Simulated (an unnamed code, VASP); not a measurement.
## Cross-check of HfO2 between VASP and the unnamed code

Aim: how closely do two programs agree when they are given the same cell, functional and k mesh? The cell is taken from a series of runs on this material, whose earlier steps may have relaxed, scaled, displaced or heated it; both programs get it as it stands.

Calculated with the unnamed code; plane waves, with VASP 6.6.1 beside it; PBE.

## 1. The starting structure

The cell holds 3 atoms: 1 Hf and 2 O. Its edges and angles: a = 3.252 Å, b = 3.179 Å, c = 28.308 Å, α = 90.0°, β = 90.0°, γ = 120.8°. Vacuum lies along c.

## 2. The unnamed code: zone-centre phonons, PBE, pair 1

The unnamed code runs on its PAW soft_1 files.

Second derivatives magnify differences that forces hide, and they need a tight electronic threshold.

input.yaml

```yaml
crystal:
  lattice:
    - [3.2523832784, 0.0, 0.0]
    - [-1.6261916392, 2.7321471457, 0.0]
    - [0.0, 0.0, 28.308]
  atoms:
    - { symbol: Hf, position: [0.0, 0.0, 0.3532570298] }
    - { symbol: O, position: [0.3352174357, 0.6704348714, 0.3883462776] }
    - { symbol: O, position: [0.6647825643, 0.3295651286, 0.318167782] }
  periodic: [true, true, false]
kpoints:
  mp_grid: { grid: [9, 9, 1] }
hamiltonian:
  xc: pbe
  pseudopotentials: { kind: paw, paw: { folder: soft_1 } }
scf:
  occupations: { method: fixed }
output:
  eigenvalues: true
phonons:
  method: dfpt
```

Started as:

```
> dft run input.yaml --threads 4 --pin off --max-ram 16384MiB --backend cpu --events-out ev --progress --plain --runs-dir out
```

Numbers of over 12 decimals in the logs are rounded to 6 here.

Log:

```text
Warning: crystal.symmetry: narrowed to the stabiliser of the run's FFT grids — unitary ops 4 → 2. A phonons.method: dfpt run fills in the rows of the dynamical matrix that it does not solve by its symmetry operations, which is exact only for operations that map its FFT grids onto themselves: filled in by any other, the frequencies could depend on the order in which like atoms are typed, or, by more than the grids' own error, on where the crystal sits among the grids' points. Excluded: 2 operations. The run can therefore solve more perturbations, solve them on more k-points, or both, and cost more. [rest of the remark cut]
Engine: dft, aarch64-unknown-linux-gnu
Pseudopotentials: kind: paw
Pseudopotential: Hf, paw, valence charge 26, recommended cutoff 420 eV (normal), soft_1/Hf.paw
Pseudopotential: O, paw, valence charge 6, recommended cutoff 420 eV (normal), soft_1/O.paw
Functional definition: PBE
  parameter kappa = 0.804
  parameter beta = 0.066725
  exchange = pbe_x(kappa = kappa, mu = beta*pi^2/3)
  correlation = pbe_c(beta = beta)
Crystal: 3 atoms, lattice volume = 251.545 Å³
Basis set: ecut = 420 eV, 4959 PW (Γ), exchange–correlation on 48×48×384 points (8 copies of the dense FFT grid, shifted against one another)
Bands: 23, of which v1, the nominal top of the filled ones, is band 19 counted from 1 (18 counted from 0)
Symmetry: 4 space group operations
k-points: 25 of 81 (irreducible under 2 space group operations, time reversal used)
Non-local potential: Hf, projectors of the file, l = 0: 3, l = 1: 2, l = 2: 2, l = 3: 3
Non-local potential: O, projectors of the file, l = 0: 2, l = 1: 2, l = 2: 1
PAW form: soft (Blöchl's): semilocal exchange-correlation on the pseudo side does not see the compensation charge
PAW one-centre angular grid: Hf, 590 points (default); XC on 64 Gauss nodes
PAW one-centre angular grid: O, 110 points (default); XC on 64 Gauss nodes
Initial density: superposition of atomic densities (neutral atoms: chi_scale 0, normalization atom)
Initial wavefunctions: pseudopotential atomic-orbital guess
Functional: x = pbe(κ = 0.804, μ = 0.219515), c = pbe(β = 0.066725)
SCF iter   1: F=—  HF=-16865.750824 eV  |F-HF|=—  |Δ(HF+E_count)|=         —  Δρ=7.37e-2  dr2=1.44e1  ethr=3.10e-3  ⟨swp⟩=6.9  Hψ=3078  notcnv=0  defer=45
preconditioner: auto → none  [insulator: Δε(μ)=7.477 eV  Ē_g=18.066 eV  n_scr=16 (ndim 8)  ℏωp=14.0 eV  f_vac=0.809  ε∞_Penn≈1.6]
SCF iter   2: F=—  HF=-16863.564377 eV  |F-HF|=—  |Δ(HF+E_count)|=    2.19e0  Δρ=6.41e-2  dr2=7.63e0  ethr=3.10e-3  ⟨swp⟩=5.0  Hψ=2064  notcnv=0  defer=42
SCF iter   3: F=—  HF=-16861.829315 eV  |F-HF|=—  |Δ(HF+E_count)|=    1.74e0  Δρ=1.11e-2  dr2=2.50e-1  ethr=3.10e-3  ⟨swp⟩=4.4  Hψ=1808  notcnv=0  defer=47
SCF iter   4: F=—  HF=-16861.803488 eV  |F-HF|=—  |Δ(HF+E_count)|=   2.58e-2  Δρ=3.75e-3  dr2=2.59e-2  ethr=6.57e-4  ⟨swp⟩=3.8  Hψ=1450  notcnv=0  defer=50
SCF iter   5: F=—  HF=-16861.799195 eV  |F-HF|=—  |Δ(HF+E_count)|=   4.29e-3  Δρ=8.71e-4  dr2=2.55e-3  ethr=6.82e-5  ⟨swp⟩=3.2  Hψ=1332  notcnv=0  defer=50
SCF iter   6: F=—  HF=-16861.798575 eV  |F-HF|=—  |Δ(HF+E_count)|=   6.20e-4  Δρ=1.75e-4  dr2=4.84e-5  ethr=6.70e-6  ⟨swp⟩=3.5  Hψ=1341  notcnv=0  defer=50
SCF iter   7: F=—  HF=-16861.798566 eV  |F-HF|=—  |Δ(HF+E_count)|=   8.55e-6  Δρ=8.00e-5  dr2=1.26e-5  ethr=1.27e-7  ⟨swp⟩=3.7  Hψ=1547  notcnv=0  defer=50
SCF iter   8: F=—  HF=-16861.798562 eV  |F-HF|=—  |Δ(HF+E_count)|=   4.25e-6  Δρ=3.08e-5  dr2=3.31e-6  ethr=3.31e-8  ⟨swp⟩=3.0  Hψ=1254  notcnv=0  defer=47
SCF iter   9: F=—  HF=-16861.798563 eV  |F-HF|=—  |Δ(HF+E_count)|=   1.03e-6  Δρ=6.14e-6  dr2=1.13e-7  ethr=8.72e-9  ⟨swp⟩=3.6  Hψ=1354  notcnv=0  defer=47
SCF iter  10: F=—  HF=-16861.798563 eV  |F-HF|=—  |Δ(HF+E_count)|=   4.53e-8  Δρ=7.04e-7  dr2=1.43e-9  ethr=2.98e-10  ⟨swp⟩=3.3  Hψ=1324  notcnv=0  defer=47
SCF iter  11: F=-16861.798563 eV  HF=-16861.798563 eV  |F-HF|=5.46e-11  |Δ(HF+E_count)|=  4.80e-10  Δρ=1.00e-7  dr2=2.26e-11  ethr=1.00e-12  ⟨swp⟩=19.7  Hψ=7433  notcnv=0
SCF 1 converged in 11 iterations: F = -16861.798563 eV  dr2 = 2.26e-11
  greatest PAW one-centre occupation: 0.999 electrons in one spin orbital (limit 2), on the Hf atom at site 0 (counted from 0), in its partial waves of l = 0
DFPT response loops at Γ: preconditioner auto → none (the input reference at scf.mixing.eps_inf says where Resta's filter doesn't serve); β = 0.50; Broyden in place of MSR1
SCF converged after 11 iterations
Free energy (F): -16861.798563 eV
Harris-Foulkes:  -16861.798563 eV  (|F-HF|=5.46e-11)
Internal energy: -16861.798563 eV  (E = F + TS)
E sigma→0 (E₀):  -16861.798563 eV
Fermi energy:    -7.987725 eV
--- Per-component energies (eV) ---
  E_band       = -819.769545
  E_kinetic    = 742.555866
  E_local      = -98891.703075  (includes V_loc(G=0)·N_el)
  E_nonlocal   = 169.161634
  E_hartree    = 48874.520606
  E_xc         = -409.465624
  E_vxc        = -437.133765  (∫ρ·V_xc dr)
  E_paw        = -8026.131149  (= ΣΔE_a)
  E_vpaw       = -151.692307  (= ΣTr[D̂ρ^β])
  E_aug_tail   = 0.001497  (compensation charges beyond the density's cutoff)
  E_ewald      = 40679.261683
  E_smearing   = -0.000000  (= −TS)
  E_closure    = 0.000000  (closes the sum)
  Σ components = -16861.798563   (vs F -16861.798563, Δ=0.00e0)
--- Band table (eV; the first three rows and the last of 25) ---
  k-point 0: bands = [... 15 lower, -11.3252, -8.5857, -8.2336, -8.1070, -2.8893, -2.6455, -2.1887, -0.5438]
  k-point 1: bands = [... 15 lower, -11.1558, -8.6400, -8.4254, -8.3702, -2.7526, -2.5727, -1.8104, -0.4529]
  k-point 2: bands = [... 15 lower, -10.7958, -9.5307, -8.7916, -8.0517, -2.9211, -1.8437, -1.4040, -0.1268]
  k-point 24: bands = [... 15 lower, -10.4021, -9.3836, -9.3188, -8.1507, -2.3730, -2.0285, -1.2891, 1.1496]
--- Phonons (Γ-DFPT): 9 representative perturbations + reference, on 25 of 81 k-points (Σ response iterations 42) ---
  ASR residual: 8.490e-5 → 0.000e0 eV/Å²; symmetrization residual: 4.774e-6 eV/Å²
  The last average, over the group as it would stand without the narrowing to the FFT grids, took up to 1.249e-6 eV/Å² of the zone centre's force constants
  ASR residual per site (eV/Å²): 5.37e-5 8.42e-5 8.49e-5
  Γ frequencies (cm⁻¹): 0.00 0.00 0.00 265.01 291.32 503.72 522.36 539.78 552.74
  non-analytic LO–TO correction: not included (Born effective charges unavailable; polar crystals: no LO–TO splitting at Γ)
```

Elapsed: 46 s, on 4 threads of Arm Neoverse V1, shared host; peak memory 0.94 GiB.

[end of part 1 of 3]

[Lines on the potential files, build, host, timing and source positions are cut from VASP's logs without a mark.]

[Logs are printed without paths, hosts, clocks, repeated set-up lines and the standing remarks that a program may print on its own settings, such as how far it seeks lower states.]

[Hosts, paths, dates, database ids (printed as entryN), source tags and the programs' standing remarks are cut or masked in the printed files.]

[VASP runs that did not converge can be left out without a line of their own.]
